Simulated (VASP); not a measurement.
# From one sheet to two: 1T-CdCl2 monolayer

What are the lattice, gap and band positions of 1T-CdCl2 monolayer, and what does a second sheet change?

Method: optB86b-vdW; plane waves and PAW (Cd, Cl), in the first sound run; inputs show where later runs differ, in VASP 6.6.1.

### Step 1. Set-up

The cell holds 3 atoms: 1 Cd and 2 Cl. Cell: a = 3.900 Å, b = 3.900 Å, c = 22.000 Å, α = 90.0°, β = 90.0°, γ = 120.0°. Vacuum lies along c.

### Step 2. Relaxing the monolayer

The sheet's cell relaxes in its plane with the atoms, while the vacuum is kept.

Contents of INCAR:

```
SYSTEM = CdCl2
PREC = Normal
ENCUT = 360
EDIFF = 1E-06
NELM = 120
ISMEAR = 0
SIGMA = 0.03
LREAL = .FALSE.
ALGO = Normal
GGA = MK
AGGAC = 0
LUSE_VDW = .TRUE.
PARAM1 = 0.1234
PARAM2 = 1
LASPH = .TRUE.
NBANDS = 19
LORBIT = 11
LWAVE = .FALSE.
LCHARG = .FALSE.
KPAR = 4
IBRION = 2
NSW = 50
ISIF = 3
EDIFFG = -0.015
POTIM = 0.4
IDIPOL = 3
LDIPOL = .TRUE.
DIPOL = 0.5 0.5 0.5
LATTICE_CONSTRAINTS = .TRUE. .TRUE. .FALSE.
```

Contents of POSCAR:

```
CdCl2
1.0
    3.9000000000      0.0000000000      0.0000000000
   -1.9500000000      3.3774990748      0.0000000000
    0.0000000000      0.0000000000     22.0000000000
Cd Cl
1 2
Direct
    0.0000000000      0.0000000000      0.5000000000
    0.3333333333      0.6666666667      0.4318181818
    0.6666666667      0.3333333333      0.5681818182
```

Contents of KPOINTS:

```
Automatic mesh
0
Gamma
9 9 1
0 0 0
```

Potentials, in the order of the species: Cd and Cl (PBE family, release 64).

Run with:

```console
$ mpirun -np 4 vasp_std
```

What it wrote:

```text
[banner, memory and clock lines left out]
running    4 mpi-ranks, on    1 nodes
 distrk:  each k-point on    1 cores,    4 groups
 distr:  one band on    1 cores,    1 groups

 POSCAR found type information on POSCAR CdCl
 POSCAR found :  2 types and       3 ions
|                                                                             |
|               ----> ADVICE to this user running VASP <----                  |
|                                                                             |
|     You have switched on vdW-DFT.                                           |
|     This routine was written and supplied by Jiri Klimes. We recommend      |
|     that you carefully read and cite the following publications:            |
|       J. Klimes, D.R. Bowler, A. Michelides                                 |
|          J. Phys.: Cond Matt. 22 022201 (2010)                              |
|       J. Klimes, D.R. Bowler, A. Michelides                                 |
|          Phys. Rev. B. 83, 195131 (2011)                                    |
|     and references therein.                                                 |
|                                                                             |

|                                                                             |
|               ----> ADVICE to this user running VASP <----                  |
|                                                                             |
|     You enforced a specific xc type in the INCAR file but a different       |
|     [... a line on the potential file left out ...]
|     I HOPE YOU KNOW WHAT YOU ARE DOING!                                     |
|                                                                             |

 LDA part: xc-table for (Slater+PW92), standard interpolation
 POSCAR, INCAR and KPOINTS ok, starting setup
 FFT: planning ... GRIDC
 FFT: planning ... GRID_SOFT
 FFT: planning ... GRID
 WAVECAR not read
 entering main loop
       N       E                     dE             d eps       ncg     rms          rms(c)
DAV:   1     0.202853102479E+03    0.20285E+03   -0.79307E+03   464   0.761E+02
DAV:   2     0.220018076476E+02   -0.18085E+03   -0.17532E+03   642   0.208E+02
DAV:   3    -0.118469772721E+01   -0.23187E+02   -0.23119E+02   519   0.830E+01
DAV:   4    -0.167106609630E+01   -0.48637E+00   -0.48614E+00   593   0.132E+01
DAV:   5    -0.167683033805E+01   -0.57642E-02   -0.57633E-02   585   0.147E+00    0.666E+00
DAV:   6    -0.102305337455E+01    0.65378E+00   -0.13483E+00   636   0.131E+01    0.583E+00
DAV:   7    -0.981327412235E+00    0.41726E-01   -0.31035E-01   615   0.381E+00    0.324E+00
DAV:   8    -0.978259623015E+00    0.30678E-02   -0.56245E-02   602   0.251E+00    0.602E-01
DAV:   9    -0.977643900858E+00    0.61572E-03   -0.68057E-03   564   0.974E-01    0.219E-01
DAV:  10    -0.978688024950E+00   -0.10441E-02   -0.14640E-03   504   0.251E-01    0.487E-02
DAV:  11    -0.979074303729E+00   -0.38628E-03   -0.27526E-04   586   0.173E-01    0.430E-02
DAV:  12    -0.979902759332E+00   -0.82846E-03   -0.45499E-04   518   0.109E-01    0.223E-02
DAV:  13    -0.980138354840E+00   -0.23560E-03   -0.47542E-05   596   0.332E-02    0.112E-02
DAV:  14    -0.980870643355E+00   -0.73229E-03   -0.61136E-04   556   0.861E-02    0.738E-03
DAV:  15    -0.980879658064E+00   -0.90147E-05   -0.37664E-06   595   0.899E-03    0.586E-03
DAV:  16    -0.980948531337E+00   -0.68873E-04   -0.17518E-05   553   0.155E-02    0.370E-03
DAV:  17    -0.980987155431E+00   -0.38624E-04   -0.70570E-06   511   0.112E-02    0.251E-03
DAV:  18    -0.981018592782E+00   -0.31437E-04   -0.25856E-06   546   0.145E-02    0.990E-04
DAV:  19    -0.981025721605E+00   -0.71288E-05   -0.40090E-07   476   0.625E-03    0.647E-04
DAV:  20    -0.981027151267E+00   -0.14297E-05   -0.71931E-08   437   0.187E-03    0.475E-04
DAV:  21    -0.981027463177E+00   -0.31191E-06   -0.59958E-08   452   0.187E-03
   1 F= -.98102746E+00 E0= -.98102746E+00  d E =-.981027E+00
 curvature:   0.00 expect dE= 0.000E+00 dE for cont linesearch  0.000E+00
 trial: gam= 0.00000 g(F)=  0.110E-01 g(S)=  0.487E-01 ort = 0.000E+00 (trialstep = 0.100E+01)
 search vector abs. value=  0.597E-01
 bond charge predicted
       N       E                     dE             d eps       ncg     rms          rms(c)
DAV:   1    -0.131346069692E+01   -0.33243E+00   -0.88146E+00   465   0.257E+01    0.386E+00
DAV:   2    -0.105559383331E+01    0.25787E+00   -0.70810E-01   516   0.862E+00    0.134E+00
DAV:   3    -0.102446492405E+01    0.31129E-01   -0.81117E-02   483   0.222E+00    0.101E+00
DAV:   4    -0.101940105663E+01    0.50639E-02   -0.67453E-03   545   0.695E-01    0.241E-01
DAV:   5    -0.101909096305E+01    0.31009E-03   -0.13113E-03   620   0.278E-01    0.640E-02
DAV:   6    -0.101910677254E+01   -0.15809E-04   -0.59648E-05   512   0.704E-02    0.327E-02
DAV:   7    -0.101912908713E+01   -0.22315E-04   -0.16337E-05   530   0.396E-02    0.181E-02
DAV:   8    -0.101913849030E+01   -0.94032E-05   -0.50819E-06   571   0.234E-02    0.367E-03
DAV:   9    -0.101915093827E+01   -0.12448E-04   -0.78521E-07   430   0.514E-03    0.281E-03
DAV:  10    -0.101917262062E+01   -0.21682E-04   -0.17452E-06   455   0.674E-03    0.158E-03
DAV:  11    -0.101919130893E+01   -0.18688E-04   -0.16586E-06   477   0.643E-03    0.103E-03
DAV:  12    -0.101920790778E+01   -0.16599E-04   -0.14252E-06   466   0.824E-03    0.571E-04
DAV:  13    -0.101921368419E+01   -0.57764E-05   -0.27693E-07   505   0.476E-03    0.443E-04
DAV:  14    -0.101921754868E+01   -0.38645E-05   -0.20198E-07   463   0.440E-03    0.382E-04
DAV:  15    -0.101921807956E+01   -0.53089E-06   -0.12541E-08   529   0.116E-03
   2 F= -.10192181E+01 E0= -.10192181E+01  d E =-.381906E-01
[...]
3 F= -.10215588E+01 E0= -.10215588E+01  d E =-.405313E-01
[...]
4 F= -.10215567E+01 E0= -.10215567E+01  d E =-.405292E-01
[...]
5 F= -.10216232E+01 E0= -.10216232E+01  d E =-.665736E-04
 ZBRENT: can't locate minimum, use default step
 trial-energy change:   -0.000067  1 .order   -0.000067   -0.000072   -0.000063
 step:   4.2553(harm=  8.8414)  dis= 0.00450  next Energy=    -1.021855 (dE=-0.298E-03)
 bond charge predicted
       N       E                     dE             d eps       ncg     rms          rms(c)
DAV:   1    -0.102225464241E+01   -0.63110E-03   -0.57960E-02   462   0.164E+00    0.197E-01
DAV:   2    -0.102184522177E+01    0.40942E-03   -0.32454E-03   482   0.483E-01    0.659E-02
DAV:   3    -0.102178998493E+01    0.55237E-04   -0.15126E-04   511   0.103E-01    0.439E-02
DAV:   4    -0.102177198794E+01    0.17997E-04   -0.41006E-05   527   0.492E-02    0.191E-02
DAV:   5    -0.102177089370E+01    0.10942E-05   -0.47852E-06   502   0.170E-02    0.420E-03
DAV:   6    -0.102177078256E+01    0.11114E-06   -0.35028E-07   452   0.481E-03
   6 F= -.10217708E+01 E0= -.10217708E+01  d E =-.214108E-03
 curvature:  -2.93 expect dE=-0.915E-04 dE for cont linesearch -0.504E-04
 trial: gam=-0.19981 g(F)=  0.546E-05 g(S)=  0.257E-04 ort = 0.344E-04 (trialstep = 0.170E+01)
 search vector abs. value=  0.202E-04
 reached required accuracy - stopping structural energy minimisation
```

The job ended after 4.9 min (4 MPI ranks of AMD EPYC 7R43, shared host; peak memory 1.6 GiB).

Lines that name or quote the potential files are left out of all logs, and their timing lines are given in words.

Parts of OUTCAR (step 2):

```text
ion  position               nearest neighbor table
   1  0.000  0.000  0.500-   2 2.71   3 2.71   3 2.71   2 2.71   3 2.71   2 2.71
   2  0.333  0.667  0.432-   1 2.71   1 2.71   1 2.71
   3  0.667  0.333  0.568-   1 2.71   1 2.71   1 2.71

  LATTYP: Found a hexagonal cell.
 ALAT       =     3.9000000000
 C/A-ratio  =     5.6410256410

 Subroutine GETGRP returns: Found 12 space group operations
 (whereof 12 operations were pure point group operations)

The static configuration has the point symmetry D_3d.

 Found     12 irreducible k-points:

   k-points           NKPTS =     12   k-points in BZ     NKDIM =     12   number of bands    NBANDS=     19

   dimension x,y,z NGX =    18 NGY =   18 NGZ =  108
   dimension x,y,z NGXF=    36 NGYF=   36 NGZF=  216

   ENCUT  =  360.0 eV  26.46 Ry    5.14 a.u.   6.03  6.03 34.04*2*pi/ulx,y,z

   NELECT =      26.0000    total number of electrons

 k-points in reciprocal lattice and weights: Automatic mesh
   0.00000000  0.00000000  0.00000000       0.012
   0.11111111 -0.00000000  0.00000000       0.074
   0.22222222  0.00000000  0.00000000       0.074
   0.33333333  0.00000000  0.00000000       0.074
   0.44444444  0.00000000  0.00000000       0.074
   0.11111111  0.11111111  0.00000000       0.074
   0.22222222  0.11111111  0.00000000       0.148
   0.33333333  0.11111111  0.00000000       0.148
   0.44444444  0.11111111  0.00000000       0.074
   0.22222222  0.22222222  0.00000000       0.074
   0.33333333  0.22222222  0.00000000       0.148
   0.33333333  0.33333333  0.00000000       0.025

 dipolmoment           0.000000      0.000000      0.000000 electrons x Angstroem

 average (electrostatic) potential at core
       1 -45.3437       2 -99.3880       3 -99.3880

 E-fermi :  -5.8509

 k-point     1 :       0.0000    0.0000    0.0000
  band No.  band energies     occupation
    ...
      9      -6.7627      2.00000
     10      -6.5457      2.00000
     11      -6.5457      2.00000
     12      -6.0154      2.00000
     13      -6.0153      2.00000
     14      -2.1244      0.00000
     15       0.2153      0.00000
     16       1.2221      0.00000
     17       1.2399      0.00000
     18       1.9624      0.00000
    ...

 k-point     2 :       0.1111   -0.0000    0.0000
  band No.  band energies     occupation
    ...
      9      -6.8465      2.00000
     10      -6.7020      2.00000
     11      -6.6370      2.00000
     12      -6.2849      2.00000
     13      -6.0358      2.00000
     14      -1.8028      0.00000
     15       0.6048      0.00000
     16       1.3186      0.00000
     17       1.4224      0.00000
     18       2.0790      0.00000
    ...

 k-point     3 :       0.2222    0.0000    0.0000
  band No.  band energies     occupation
    ...
      9      -7.4564      2.00000
     10      -6.8775      2.00000
     11      -6.8737      2.00000
     12      -6.5122      2.00000
     13      -6.0711      2.00000
     14      -1.2486      0.00000
     15       1.0622      0.00000
     16       1.6467      0.00000
     17       1.9909      0.00000
     18       2.4299      0.00000
    ...

Total vdW correction in eV:      5.4722804

  Total        0.0316287      0.0316287     -0.1917904      0.0000000      0.0000000      0.0000000
  in kB        0.1829216      0.1829216     -1.1092016      0.0000000      0.0000000      0.0000000
  external PRESSURE =      -0.2477861 kB  Pullay stress =       0.0000000 kB

  energy-cutoff  :      360.00
  volume of cell :      277.03
      direct lattice vectors                 reciprocal lattice vectors
     3.813176016 -0.000000000  0.000000000     0.262248581  0.151409289  0.000000000
    -1.906588008  3.302307299  0.000000000     0.000000000  0.302818578  0.000000000
     0.000000000  0.000000000 22.000000000     0.000000000  0.000000000  0.045454545

 POSITION                                       TOTAL-FORCE (eV/Angst)
 -----------------------------------------------------------------------------------
      3.81318     -0.00000     11.00000        -0.000000      0.000000      0.000000
     -0.00000      2.20154      9.52374         0.000000     -0.000000      0.008410
      1.90659      1.10077     12.47626        -0.000000      0.000000     -0.008410
 -----------------------------------------------------------------------------------
    total drift:                                0.000000      0.000000      0.000000

  FREE ENERGIE OF THE ION-ELECTRON SYSTEM (eV)
  ---------------------------------------------------
  free  energy   TOTEN  =        -1.0217707826 eV

  energy  without entropy=       -1.0217707826  energy(sigma->0) =       -1.02177078

Total vdW correction in eV:      5.4722749

 reached required accuracy - stopping structural energy minimisation

 vacuum level on the upper side and lower side of the slab         1.861         1.861

 total charge
# of ion       s       p       d       tot
------------------------------------------
    1        0.334   0.238   9.613  10.185
    2        1.609   3.491   0.000   5.100
    3        1.609   3.491   0.000   5.100
--------------------------------------------------
tot          3.552   7.220   9.613  20.385

[... 3 further parts left out ...]
```

CONTCAR:

```
CdCl2
   1.00000000000000
     3.8131760161413499   -0.0000000000000000    0.0000000000000000
    -1.9065880080706750    3.3023072991179108    0.0000000000000000
     0.0000000000000000    0.0000000000000000   22.0000000000000000
  Cd              Cl
     1     2
Direct
     1.0000000000000000    0.0000000000000000    0.5000000000000000
     0.3333333332999970    0.6666666667000030    0.4328971675716535
     0.6666666667000030    0.3333333332999970    0.5671028324283465
```

The gap is read on the k-mesh alone, so it is an upper bound where the band edges lie off the mesh. The PAW data sets were made with PBE, which is usual practice but a small mismatch for other functionals. The run keeps the 12 symmetry operations of its start, so it cannot find a distortion of lower symmetry.

Step by step:

```csv
step,energy less that of the first step (eV),largest force (eV/Å),pressure (GPa),volume (Å³)
1,0.0000,0.3778,-0.74,289.79
2,-0.0382,0.1159,-0.22,279.62
3,-0.0405,0.0297,-0.05,276.67
4,-0.0405,0.0220,-0.03,276.41
5,-0.0406,0.0185,-0.03,276.57
6,-0.0407,0.0084,-0.02,277.03
```

```csv
cell as run,before,after,change
a (Å),3.900,3.813,-2.2 %
b (Å),3.900,3.813,-2.2 %
```

The atoms that moved most (Å, along periodic axes as changes of fractional coordinates times the final cell, across vacuum about the mean position):

```csv
atom,dx,dy,dz,length
Cl2,0.000,0.000,0.024,0.024
Cl3,0.000,0.000,-0.024,0.024
```

The relaxed structure:

```cif
data_structure
_symmetry_space_group_name_H-M 'P 1'
_symmetry_Int_Tables_number 1
_cell_length_a 3.8132
_cell_length_b 3.8132
_cell_length_c 22.0000
_cell_angle_alpha 90.000
_cell_angle_beta 90.000
_cell_angle_gamma 120.000
_cell_volume 277.03
loop_
_atom_site_label
_atom_site_type_symbol
_atom_site_fract_x
_atom_site_fract_y
_atom_site_fract_z
_atom_site_occupancy
Cd1 Cd 0.00000 0.00000 0.50000 1
Cl2 Cl 0.33333 0.66667 0.43290 1
Cl3 Cl 0.66667 0.33333 0.56710 1
```

This step gave:

| Quantity | Value |
| --- | --- |
| electronic cycles | 66 |
| electrons | 26 |
| free energy (TOTEN) | -1.022 eV |
| Fermi energy | -5.851 eV |
| metallic | no |
| dipole moment | 0, 0, 0 e·Å |
| gap on the k-mesh | 3.891 eV |
| least direct gap on the k-mesh | 3.891 eV |

The run ended after 6 ionic steps, 0.041 eV below its first step, once forces and stress met EDIFFG = -0.015.

(Part 1 of 6 ends here.)

[Lines on the potential files, build, host, timing and source positions are cut from VASP's logs without a mark.]

[Logs are printed without paths, hosts, clocks, repeated set-up lines and the standing remarks that a program may print on its own settings, such as how far it seeks lower states.]

[Hosts, paths, dates, database ids (printed as entryN), source tags and the programs' standing remarks are cut or masked in the printed files.]

[Runs that stopped without an error message from VASP are left out.]

[In band tables of VASP the shares of atoms and orbitals are scaled to a sum of 1 inside the atoms' spheres.]
